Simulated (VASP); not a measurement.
# Li3Sb (P6/mmm) in VASP: reference runs

How does Li3Sb come out in PBE? The cell is run as given.

All numbers are computed with VASP 6.6.1; they aren't measurements. Logs are shortened: lines on timing, memory, paths and dates and some standing lists are left out, and cuts for length are marked.

**1. The crystal as given**

Symmetry: P6/mmm, No. 191, hexagonal system. The conventional cell has a = 4.853 Å, b = 4.853 Å, c = 5.312 Å, α = 90.00°, β = 90.00°, γ = 120.00°. Li (site symmetry 6/mmm) is surrounded by 2 Sb at 2.66 Å. Li (site symmetry -6m2) has 3 Li at 2.80 Å and 3 Sb at 2.80 Å as nearest neighbours. Sb (site symmetry 6/mmm) has 8 Li at 2.66 to 2.80 Å as nearest neighbours.

The cell was built by a generator and needn't be a form met in nature.

**2. Single point, PBE**

The input, INCAR:

```
ALGO     = Normal         # electronic algorithm
EDIFF    = 1E-7           # SCF threshold, eV
ENCUT    = 520            # plane-wave cutoff, eV
GGA      = PE             # functional
ISIF     = 2              # what is computed and relaxed
ISMEAR   = -1             # smearing method
LASPH    = True           # aspherical terms in the spheres
LCHARG   = False          # write CHGCAR
LREAL    = False          # projectors in reciprocal space
LWAVE    = False          # write WAVECAR
NBANDS   = 15             # bands
NELM     = 60             # most SCF steps
PREC     = Accurate       # precision mode
SIGMA    = 0.05           # smearing width, eV
```

The input, KPOINTS:

```
k-points
0
Gamma
  6 6 5
```

The input, POSCAR:

```
Li3Sb
1.0
    4.8526200000      0.0000000000      0.0000000000
   -2.4263100000      4.2024900000      0.0000000000
    0.0000000000      0.0000000000      5.3116300000
Li Sb
3 1
Direct
    0.0000000000      0.0000000000      0.5000000000
    0.3333300000      0.6666700000      0.0000000000
    0.6666700000      0.3333300000      0.0000000000
    0.0000000000      0.0000000000      0.0000000000
```

Potentials or basis: VASP PAW PBE potentials, release 64 (Li_sv, Sb).

Launch:

```console
cat potpaw_PBE.64/Li_sv/POTCAR potpaw_PBE.64/Sb/POTCAR > POTCAR
mpirun -np 1 vasp_std > vasp.out
```

OUTCAR:

```text
EDIFF = 1E-7
   ENCUT = 520
   GGA = PE
   ISIF = 2
   ISMEAR = -1
   LASPH = True
   LREAL = False
   NELM = 60
   PREC = Accurate

 ion  position               nearest neighbor table
   1  0.000  0.000  0.500-   4 2.66   4 2.66
   2  0.333  0.667  0.000-   4 2.80   4 2.80   4 2.80
   3  0.667  0.333  0.000-   4 2.80   4 2.80   4 2.80
   4  0.000  0.000  0.000-   1 2.66   1 2.66   3 2.80   2 2.80   2 2.80   3 2.80   3 2.80   2 2.80

  LATTYP: Found a hexagonal cell.
 ALAT       =     4.8526200000
 C/A-ratio  =     1.0945901389

  Lattice vectors:

 A1 = (   4.8526200000,   0.0000000000,   0.0000000000)
 A2 = (  -2.4263100000,   4.2024900000,   0.0000000000)
 A3 = (   0.0000000000,   0.0000000000,   5.3116300000)

Analysis of symmetry for initial positions (statically):
=====================================================================
 Subroutine PRICEL returns:
 Original cell was already a primitive cell.

 Routine SETGRP: Setting up the symmetry group for a
 hexagonal supercell.

 Subroutine GETGRP returns: Found  8 space group operations
 (whereof  8 operations were pure point group operations)
 out of a pool of 24 trial point group operations.

The static configuration has the point symmetry D_2h.

Analysis of symmetry for dynamics (positions and initial velocities):
=====================================================================
 Subroutine PRICEL returns:
 Original cell was already a primitive cell.

 Routine SETGRP: Setting up the symmetry group for a
 hexagonal supercell.

 Subroutine GETGRP returns: Found  8 space group operations
 (whereof  8 operations were pure point group operations)
 out of a pool of 24 trial point group operations.

The dynamic configuration has the point symmetry D_2h.

 Subroutine INISYM returns: Found  8 space group operations
 (whereof  8 operations are pure point group operations),
 and found     1 'primitive' translations

----------------------------------------------------------------------------------------

                                     Primitive cell

  volume of cell :     108.3205

  direct lattice vectors                    reciprocal lattice vectors
     4.852620000  0.000000000  0.000000000     0.206074244  0.118977083  0.000000000
    -2.426310000  4.202490000  0.000000000     0.000000000  0.237954165  0.000000000
     0.000000000  0.000000000  5.311630000     0.000000000  0.000000000  0.188266125

  length of vectors
     4.852620000  4.852618099  5.311630000     0.237954072  0.237954165  0.188266125

  position of ions in fractional coordinates (direct lattice)
     0.000000000  0.000000000  0.500000000
     0.333330000  0.666670000  0.000000000
     0.666670000  0.333330000  0.000000000
     0.000000000  0.000000000  0.000000000

  ion indices of the primitive-cell ions
   primitive index   ion index
                 1           1
                 2           2
                 3           3
                 4           4

----------------------------------------------------------------------------------------

 KPOINTS: k-points

Automatic generation of k-mesh.
 Grid dimensions read from file:
 generate k-points for:    6    6    5

 Generating k-lattice:

  Cartesian coordinates                     Fractional coordinates (reciprocal lattice)
     0.034345707  0.019829514  0.000000000     0.166666667  0.000000000  0.000000000
     0.000000000  0.039659028  0.000000000     0.000000000  0.166666667  0.000000000
     0.000000000  0.000000000  0.037653225     0.000000000  0.000000000  0.200000000

  Length of vectors
     0.039659012  0.039659028  0.037653225

  Shift w.r.t. Gamma in fractional coordinates (k-lattice)
     0.000000000  0.000000000  0.000000000

 Subroutine IBZKPT returns following result:
 ===========================================

 Found     39 irreducible k-points:

 Following reciprocal coordinates:
            Coordinates               Weight
  0.000000  0.000000  0.000000      1.000000
  0.166667  0.000000  0.000000      4.000000
 -0.166667  0.166667  0.000000      2.000000
  0.333333  0.000000  0.000000      4.000000
 -0.333333  0.333333  0.000000      2.000000
  0.500000  0.000000  0.000000      2.000000
[... 16 lines left out ...]
  0.333333  0.166667  0.200000      8.000000
 -0.166667  0.500000  0.200000      8.000000
 [... further k-points ...]
   k-points           NKPTS =     39   k-points in BZ     NKDIM =     39   number of bands    NBANDS=     15
   number of dos      NEDOS =    301   number of ions     NIONS =      4
   total plane-waves  NPLWV =  51840
   dimension x,y,z NGX =    36 NGY =   36 NGZ =   40
   dimension x,y,z NGXF=    72 NGYF=   72 NGZF=   80
   ions per type =               3   1
   NGX,Y,Z   is equivalent  to a cutoff of  12.33, 12.33, 12.52 a.u.
   NGXF,Y,Z  is equivalent  to a cutoff of  24.67, 24.67, 25.04 a.u.
 SYSTEM =  unknown system
   PREC   = accura    normal or accurate (medium, high low for compatibility)
   ISTART =      0    job   : 0-new  1-cont  2-samecut
   ICHARG =      2    charge: 1-file 2-atom 10-const
   ISPIN  =      1    spin polarized calculation?
   LNONCOLLINEAR =      F non collinear calculations
   LSORBIT =      F    spin-orbit coupling
   LASPH  =      T    aspherical Exc in radial PAW
   ENCUT  =  520.0 eV  38.22 Ry    6.18 a.u.   9.02  9.02  9.88*2*pi/ulx,y,z
   NELM   =     60;   NELMIN=  2; NELMDL= -5     # of ELM steps
   EDIFF  = 0.1E-06   stopping-criterion for ELM
   LREAL  =      F    real-space projection
   EDIFFG = 0.1E-05   stopping-criterion for IOM
   NSW    =      0    number of steps for IOM
   IBRION =     -1    ionic relax: 0-MD 1-quasi-New 2-CG
   NFREE  =      0    steps in history (QN), initial steepest desc. (CG)
   ISIF   =      2    stress and relaxation
   ISYM   =      2    0-nonsym 1-usesym 2-fastsym
   POTIM  = 0.5000    time-step for ionic-motion
   TEBEG  =    0.0;   TEEND  =   0.0 temperature during run
   PSTRESS=    0.0 pullay stress
   NELECT =      14.0000    total number of electrons
   NUPDOWN=      -1.0000    fix difference up-down
   EMIN   =  10.00;   EMAX   =-10.00  energy-range for DOS
   EFERMI =   0.00;   METHOD = LEGACY
   ISMEAR =    -1;   SIGMA  =   0.05  broadening in eV -4-tet -1-fermi 0-gaus
   EFERMI_NEDOS =   21; number of points for ismear=-14 and -15
   IALGO  =     38    algorithm
   IMIX   =      4    mixing-type and parameters
     AMIX     =   0.40;   BMIX     =  1.00
     AMIX_MAG =   1.60;   BMIX_MAG =  1.00
  volume/ion in A,a.u.               =      27.08       182.75
  Fermi-wavevector in a.u.,A,eV,Ry     =   0.827715  1.564154  9.321506  0.685111
  Thomas-Fermi vector in A             =   1.939966
   LORBIT       =      0    0 simple, 1 ext, 2 COOP (PROOUT), +10 PAW based schemes
   GGA     = PE    functional components
[... 5 lines left out ...]
 non-spin polarized calculation
  energy-cutoff  :      520.00
  volume of cell :      108.32
 maximum number of plane-waves:      2961
   NGX = 19   NGY = 19   NGZ = 19

 number of electron      14.0000016 magnetization

 Free energy of the ion-electron system (eV)
  ---------------------------------------------------
  ext. energy  EPLUGINS =         0.00000000
  ---------------------------------------------------
  free energy    TOTEN  =       -11.87395654 eV

  energy without entropy =      -11.87395424  energy(sigma->0) =      -11.87395539

 E-fermi :   1.6450     XC(G=0):  -6.8463

 val. band max:        1.1379151192   @ k =   0.0000   0.0000   0.4000
 cond. band min:       2.1661676437   @ k =   0.5000   0.5000   0.4000
 fundamental gap:      1.0282525244
 Fermi energy:         1.6449755045

 k-point     1 :       0.0000    0.0000    0.0000
  band No.  band energies     occupation
      1     -45.2996      2.00000
      2     -44.8063      2.00000
      3     -44.7823      2.00000
      4      -7.0561      2.00000
      5      -0.3340      2.00000
      6       0.9748      2.00000
      7       0.9749      2.00000
      8       2.3038      0.00000
      9       4.3638      0.00000
     10       4.3639      0.00000
     11       5.5742      0.00000
     12       6.8529      0.00000
     13       8.2537      0.00000
     14       8.2538      0.00000
     15       8.6731      0.00000

 k-point     2 :       0.1667    0.0000    0.0000
  band No.  band energies     occupation
      1     -45.2996      2.00000
      2     -44.8049      2.00000
      3     -44.7837      2.00000
      4      -6.9908      2.00000
      5      -0.2004      2.00000
      6       0.1197      2.00000
      7       0.6437      2.00000
      8       2.8017      0.00000
      9       4.6248      0.00000
     10       5.1515      0.00000
     11       6.1052      0.00000
     12       6.1571      0.00000
     13       7.5597      0.00000
     14       7.9525      0.00000
     15       8.8060      0.00000

 k-point     3 :      -0.1667    0.1667    0.0000
  band No.  band energies     occupation
      1     -45.2996      2.00000
      2     -44.8049      2.00000
      3     -44.7837      2.00000
      4      -6.9908      2.00000
      5      -0.2004      2.00000
      6       0.1197      2.00000
      7       0.6438      2.00000
      8       2.8016      0.00000
      9       4.6248      0.00000
     10       5.1514      0.00000
     11       6.1052      0.00000
     12       6.1571      0.00000
     13       7.5597      0.00000
     14       7.9526      0.00000
     15       8.8061      0.00000

 k-point     4 :       0.3333    0.0000    0.0000
  band No.  band energies     occupation
      1     -45.2996      2.00000
      2     -44.8013      2.00000
      3     -44.7873      2.00000
      4      -6.8486      2.00000
      5      -0.8873      2.00000
      6       0.1135      2.00000
      7       0.1713      2.00000
      8       3.3547      0.00000
      9       4.7454      0.00000
     10       5.0686      0.00000
     11       6.1478      0.00000
     12       6.9795      0.00000
     13       7.5180      0.00000
     14       7.7900      0.00000
     15       7.9924      0.00000
[... 307 lines left out ...]
 k-point    22 :      -0.1667    0.3333    0.2000
  band No.  band energies     occupation
      1     -45.2996      2.00000
      2     -44.8023      2.00000
      3     -44.7863      2.00000
      4      -6.8814      2.00000
      5      -0.5500      2.00000
      6      -0.1512      2.00000
      7       0.1797      2.00000
      8       3.5608      0.00000
      9       4.9519      0.00000
     10       5.2071      0.00000
     11       5.7610      0.00000
     12       5.9565      0.00000
     13       7.4411      0.00000
     14       8.0010      0.00000
     15       8.4710      0.00000

 k-point    23 :       0.3333    0.1667    0.2000
  band No.  band energies     occupation
      1     -45.2996      2.00000
      2     -44.7983      2.00000
      3     -44.7903      2.00000
      4      -6.7714      2.00000
      5      -1.0113      2.00000
      6      -0.2573      2.00000
      7       0.1492      2.00000
      8       3.3486      0.00000
      9       4.4291      0.00000
     10       5.3116      0.00000
     11       5.9121      0.00000
     12       6.7665      0.00000
     13       7.4793      0.00000
     14       8.0662      0.00000
     15       9.5897      0.00000

 k-point    24 :      -0.1667    0.5000    0.2000
  band No.  band energies     occupation
      1     -45.2996      2.00000
      2     -44.7983      2.00000
      3     -44.7903      2.00000
      4      -6.7714      2.00000
      5      -1.0113      2.00000
      6      -0.2573      2.00000
      7       0.1492      2.00000
      8       3.3486      0.00000
      9       4.4291      0.00000
     10       5.3115      0.00000
     11       5.9121      0.00000
     12       6.7666      0.00000
     13       7.4794      0.00000
     14       8.0662      0.00000
     15       9.5897      0.00000

 [... further k-points ...]
[... 5 lines left out ...]
  --------------------------------------------------------------------------------------
  -------------------------------------------------------------------------------------
  Total        0.0126158      0.0124727      0.0234872     -0.0001240      0.0000000      0.0000000
  in kB        0.1866017      0.1844842      0.3474017     -0.0018337      0.0000000      0.0000000
  external PRESSURE =       0.2394959 kB  Pullay stress =       0.0000000 kB

 VOLUME and BASIS-vectors are now :
 -----------------------------------------------------------------------------
  energy-cutoff  :      520.00
  volume of cell :      108.32
      direct lattice vectors                 reciprocal lattice vectors
     4.852620000  0.000000000  0.000000000     0.206074244  0.118977083  0.000000000
    -2.426310000  4.202490000  0.000000000     0.000000000  0.237954165  0.000000000
     0.000000000  0.000000000  5.311630000     0.000000000  0.000000000  0.188266125

 POSITION                                       TOTAL-FORCE (eV/Angst)
 -----------------------------------------------------------------------------------
      0.00000      0.00000      2.65582        -0.000000      0.000000      0.000000
     -0.00002      2.80167      0.00000         0.000094     -0.000054      0.000000
      2.42633      1.40082      0.00000        -0.000094      0.000054      0.000000
      0.00000      0.00000      0.00000        -0.000000      0.000000      0.000000
 -----------------------------------------------------------------------------------
    total drift:                                0.000000      0.000000      0.000000

  FREE ENERGIE OF THE ION-ELECTRON SYSTEM (eV)
  ---------------------------------------------------
  free  energy   TOTEN  =       -11.8739565437 eV

  energy  without entropy=      -11.8739542356  energy(sigma->0) =      -11.87395539
```

Run time: 56 s. Hardware: 1 thread of Intel Xeon Platinum 8259CL at 2.50GHz (Skylake/Cascade Lake), shared host; peak memory 0.24 GiB.

Results:

| Property | Result |
| --- | --- |
| Free energy | -11.8740 eV |
| Band gap on the k mesh | 1.03 eV, indirect (least direct gap 1.33 eV) |

Levels at points of the mesh, in eV from the valence-band top:
| k point | band 3 | band 4 | band 5 | band 6 | band 7 | band 8 | band 9 | band 10 | band 11 | band 12 |
| --- | --- | --- | --- | --- | --- | --- | --- | --- | --- | --- |
| (0.00, 0.00, 0.00) | -45.92 | -8.19 | -1.47 | -0.16 | -0.16 | 1.17 | 3.23 | 3.23 | 4.44 | 5.71 |
| (0.50, 0.00, 0.00) | -45.93 | -7.91 | -2.42 | -1.15 | -0.83 | 2.53 | 3.43 | 3.72 | 4.33 | 6.21 |
| (0.50, 0.50, 0.00) | -45.93 | -7.91 | -2.42 | -1.15 | -0.83 | 2.53 | 3.43 | 3.72 | 4.33 | 6.21 |

Caveat: the cutoff is under 1.25 times the usual one of these potentials, so pressure, stress and relaxed cells hold a basis-set (Pulay) error; spin-orbit coupling is left out, which moves the levels of the heavy elements; an odd mesh through Γ misses points on the zone boundary, where band edges often lie.
